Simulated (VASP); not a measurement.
All values below come from modified Becke-Johnson potential (mBJ), VASP's PBE PAW potentials (set 64) (plane waves; VASP).

A VASP calculation is set up with these files.

**KPOINTS**
```
Automatic mesh
0
Gamma
6 6 1
0 0 0
```

File KPOINTS_OPT:
```
k-points along high-symmetry lines
7
Line-mode
Reciprocal
  0.000000   0.000000   0.000000 ! GAMMA
  0.500000   0.000000   0.000000 ! M

  0.500000   0.000000   0.000000 ! M
  0.333333   0.333333   0.000000 ! K

  0.333333   0.333333   0.000000 ! K
  0.000000   0.000000   0.000000 ! GAMMA

  0.000000   0.000000   0.000000 ! GAMMA
  0.000000   0.000000   0.500000 ! A

  0.000000   0.000000   0.500000 ! A
  0.500000   0.000000   0.500000 ! L

  0.500000   0.000000   0.500000 ! L
  0.333333   0.333333   0.500000 ! H

  0.333333   0.333333   0.500000 ! H
  0.000000   0.000000   0.500000 ! A

  0.500000   0.000000   0.500000 ! L
  0.500000   0.000000   0.000000 ! M

  0.333333   0.333333   0.500000 ! H
  0.333333   0.333333   0.000000 ! K
```

**INCAR**
```
# general
SYSTEM   =  GaSe
PREC     =  Accurate
ENCUT    =  400
LREAL    =  .FALSE.   # projection in real space or not
LASPH    =  .TRUE.   # aspherical one-centre terms

# electronic loop
EDIFF    =  1E-6   # SCF stop (eV)
NELM     =  200   # most electronic steps
ALGO     =  Normal   # blocked Davidson
LMAXMIX  =  4
LMIXTAU  =  .TRUE.

# smearing
ISMEAR   =  0   # Gaussian
SIGMA    =  0.05   # width (eV)

# functional
METAGGA  =  MBJ

# ions
ISIF     =  0

# output
LWAVE    =  .FALSE.
LCHARG   =  .FALSE.
```

File POSCAR:
```
GaSe
1
    3.8149265358     0.0000000000     0.0000000000
   -1.9074632679     3.3038228207     0.0000000000
    0.0000000000     0.0000000000    17.4497820886
Ga Se
4 4
Direct
  0.3333330000   0.6666670000   0.1793449748
  0.6666670000   0.3333330000   0.8206550252
  0.6666670000   0.3333330000   0.6793449748
  0.3333330000   0.6666670000   0.3206550252
  0.3333330000   0.6666670000   0.6120744050
  0.6666670000   0.3333330000   0.3879255950
  0.6666670000   0.3333330000   0.1120744050
  0.3333330000   0.6666670000   0.8879255950
```

POTCAR, in this order: Ga_d Se (PBE.64 set). Program: vasp_std. Read from the step before: WAVECAR.

What VASP printed:

### OSZICAR
```
       N       E                     dE             d eps       ncg     rms          rms(c)
DAV:   1     0.910556007356E+03    0.91056E+03   -0.11707E+01   873   0.328E+01    0.447E+00
DAV:   2     0.910250301447E+03   -0.30571E+00   -0.71368E+00   630   0.158E+01    0.128E+01
DAV:   3     0.909349776182E+03   -0.90053E+00   -0.46422E-01   712   0.416E+00    0.155E+01
DAV:   4     0.911854088702E+03    0.25043E+01   -0.84090E-01   664   0.357E+00    0.101E+01
DAV:   5     0.913022775697E+03    0.11687E+01   -0.45515E+00   653   0.458E+00    0.712E+00
DAV:   6     0.913710619464E+03    0.68784E+00   -0.17719E-01   702   0.160E+00    0.581E+00
DAV:   7     0.913756903143E+03    0.46284E-01   -0.10759E-02   805   0.519E-01    0.602E+00
DAV:   8     0.914112597744E+03    0.35569E+00   -0.59819E-02   658   0.796E-01    0.460E+00
DAV:   9     0.915835283367E+03    0.17227E+01   -0.25134E-01   640   0.232E+00    0.746E-01
DAV:  10     0.915865512900E+03    0.30230E-01   -0.85430E-02   743   0.150E+00    0.835E-01
DAV:  11     0.915990531923E+03    0.12502E+00   -0.35782E-03   693   0.311E-01    0.574E-01
DAV:  12     0.915992878236E+03    0.23463E-02   -0.44782E-03   691   0.291E-01    0.636E-01
DAV:  13     0.916307909859E+03    0.31503E+00   -0.51272E-03   720   0.405E-01    0.334E-01
DAV:  14     0.916340812971E+03    0.32903E-01   -0.18909E-03   704   0.201E-01    0.317E-01
DAV:  15     0.916300404594E+03   -0.40408E-01   -0.23476E-04   738   0.780E-02    0.211E-01
DAV:  16     0.916298640839E+03   -0.17638E-02   -0.38927E-04   683   0.929E-02    0.261E-01
DAV:  17     0.916295312684E+03   -0.33282E-02   -0.34690E-03   718   0.162E-01    0.404E-01
DAV:  18     0.916258112981E+03   -0.37200E-01   -0.12826E-03   749   0.143E-01    0.412E-01
DAV:  19     0.916173504727E+03   -0.84608E-01   -0.17460E-03   681   0.152E-01    0.278E-01
DAV:  20     0.916068361318E+03   -0.10514E+00   -0.35492E-03   706   0.223E-01    0.131E-01
DAV:  21     0.916046755352E+03   -0.21606E-01   -0.19810E-03   741   0.257E-01    0.276E-01
DAV:  22     0.916046191579E+03   -0.56377E-03   -0.73809E-05   837   0.496E-02    0.295E-01
DAV:  23     0.916046473767E+03    0.28219E-03   -0.14425E-06   554   0.700E-03    0.294E-01
DAV:  24     0.916044158710E+03   -0.23151E-02   -0.51560E-06   536   0.107E-02    0.262E-01
DAV:  25     0.916032590550E+03   -0.11568E-01   -0.98208E-06   600   0.125E-02    0.203E-01
DAV:  26     0.915993909237E+03   -0.38681E-01   -0.20248E-05   619   0.264E-02    0.666E-02
DAV:  27     0.915978326146E+03   -0.15583E-01   -0.53440E-05   670   0.430E-02    0.460E-02
DAV:  28     0.915948841248E+03   -0.29485E-01   -0.48003E-05   675   0.299E-02    0.771E-02
DAV:  29     0.915942542153E+03   -0.62991E-02   -0.49714E-05   715   0.387E-02    0.552E-02
DAV:  30     0.915945890751E+03    0.33486E-02   -0.11511E-05   568   0.139E-02    0.185E-02
DAV:  31     0.915945958733E+03    0.67981E-04   -0.35952E-06   565   0.998E-03    0.128E-02
DAV:  32     0.915946883184E+03    0.92445E-03   -0.85582E-07   498   0.649E-03    0.187E-02
DAV:  33     0.915948824641E+03    0.19415E-02   -0.15416E-06   507   0.560E-03    0.202E-02
DAV:  34     0.915946800469E+03   -0.20242E-02   -0.15714E-06   538   0.680E-03    0.577E-03
DAV:  35     0.915947415824E+03    0.61535E-03   -0.24411E-07   380   0.286E-03    0.327E-03
DAV:  36     0.915948031370E+03    0.61555E-03   -0.93271E-07   525   0.263E-03    0.734E-04
DAV:  37     0.915948585666E+03    0.55430E-03   -0.23875E-07   390   0.261E-03    0.401E-04
DAV:  38     0.915949034941E+03    0.44928E-03   -0.10283E-07   390   0.187E-03    0.808E-04
DAV:  39     0.915948938634E+03   -0.96307E-04   -0.27148E-08   375   0.123E-03    0.445E-04
DAV:  40     0.915949058936E+03    0.12030E-03   -0.17666E-08   390   0.645E-04    0.519E-04
DAV:  41     0.915948949494E+03   -0.10944E-03   -0.10528E-08   380   0.741E-04    0.385E-04
DAV:  42     0.915948879123E+03   -0.70370E-04   -0.30377E-09   390   0.367E-04    0.479E-04
DAV:  43     0.915948948332E+03    0.69209E-04   -0.23618E-09   385   0.232E-04    0.209E-04
DAV:  44     0.915948857614E+03   -0.90718E-04   -0.26191E-09   390   0.372E-04    0.227E-04
DAV:  45     0.915948873948E+03    0.16334E-04   -0.77518E-10   385   0.200E-04    0.507E-05
DAV:  46     0.915948875959E+03    0.20115E-05   -0.20411E-10   390   0.896E-05    0.447E-05
DAV:  47     0.915948865783E+03   -0.10176E-04   -0.85901E-11   380   0.651E-05    0.368E-05
DAV:  48     0.915948876641E+03    0.10858E-04   -0.58253E-11   375   0.457E-05    0.652E-05
DAV:  49     0.915948868101E+03   -0.85393E-05   -0.38488E-11   375   0.347E-05    0.266E-05
DAV:  50     0.915948868058E+03   -0.42963E-07   -0.40510E-11   375   0.221E-05
   1 F= 0.91594887E+03 E0= 0.91594887E+03  d E =-.117488E-15
       N       E                     dE             ncg
       N       E                     dE             ncg
       N       E                     dE             ncg
       N       E                     dE             ncg
       N       E                     dE             ncg
       N       E                     dE             ncg
       N       E                     dE             ncg
       N       E                     dE             ncg
       N       E                     dE             ncg
```

File OUTCAR:
```
------------------------ aborting loop because EDIFF is reached ----------------------------------------
  volume of cell :      219.93
      direct lattice vectors                 reciprocal lattice vectors
     3.814926536  0.000000000  0.000000000     0.262128246  0.151339835  0.000000000
    -1.907463268  3.303822821  0.000000000     0.000000000  0.302679670  0.000000000
     0.000000000  0.000000000 17.449782089     0.000000000  0.000000000  0.057307306
  FREE ENERGIE OF THE ION-ELECTRON SYSTEM (eV)
  ---------------------------------------------------
  free  energy   TOTEN  =       915.9488680584 eV

  energy  without entropy=      915.9488680584  energy(sigma->0) =      915.94886806

     CMBJ =    1.0000

     CMBJA=   -0.0120

     CMBJB=    1.0230

     CMBJE=    0.5000

    CMBJ =    1.2625
```
(Selected blocks of OUTCAR.)

### OUTCAR
```
 val. band max:        2.3143234581   @ k =   0.0000   0.0000   0.0000

 cond. band min:       4.5151261303   @ k =   0.0000   0.0000   0.0000


 Fermi energy:         2.5860244957

 k-point     1 :       0.0000    0.0000    0.0000
  band No.  band energies     occupation
      1     -12.6734      2.00000
      2     -12.6734      2.00000
      3     -12.5749      2.00000
      4     -12.5749      2.00000
      5     -12.5749      2.00000
      6     -12.5749      2.00000
      7     -12.5127      2.00000
      8     -12.5127      2.00000
      9     -12.5127      2.00000
     10     -12.5127      2.00000
     11     -12.4732      2.00000
     12     -12.4731      2.00000
     13     -12.4731      2.00000
     14     -12.4731      2.00000
     15     -12.3452      2.00000
     16     -12.3451      2.00000
     17     -12.3451      2.00000
     18     -12.3451      2.00000
     19     -12.3172      2.00000
     20     -12.3167      2.00000
     21     -11.1588      2.00000
     22     -11.1161      2.00000
     23     -10.9846      2.00000
     24     -10.9380      2.00000
     25      -3.7374      2.00000
     26      -3.6128      2.00000
     27      -1.2579      2.00000
     28      -0.8428      2.00000
     29       1.1737      2.00000
     30       1.1738      2.00000
     31       1.1986      2.00000
     32       1.1986      2.00000
     33       1.2839      2.00000
     34       1.2840      2.00000
     35       1.3106      2.00000
     36       1.3107      2.00000
     37       1.6624      2.00000
     38       2.3143      2.00000
     39       4.5151      0.00000
     40       4.9123      0.00000
     41       5.5677      0.00000
     42       5.5959      0.00000
     43       7.0791      0.00000
     44       7.0835      0.00000
     45       7.0999      0.00000

 k-point     2 :       0.1667   -0.0000    0.0000
  band No.  band energies     occupation
      1     -12.6761      2.00000
      2     -12.6759      2.00000
      3     -12.6146      2.00000
...
```

mBJ is a potential without an energy functional, so only the levels count. Without a dispersion term in the relaxation, distances and binding between the weakly bound layers, chains or molecules are unreliable, and so is what depends on them.

The structure comes from a computed database's GaSe entry (P6_3/mmc), a phase known from measurement. It was relaxed first, which changed the volume by +8 %. The cell's shape comes from a PBE relaxation.
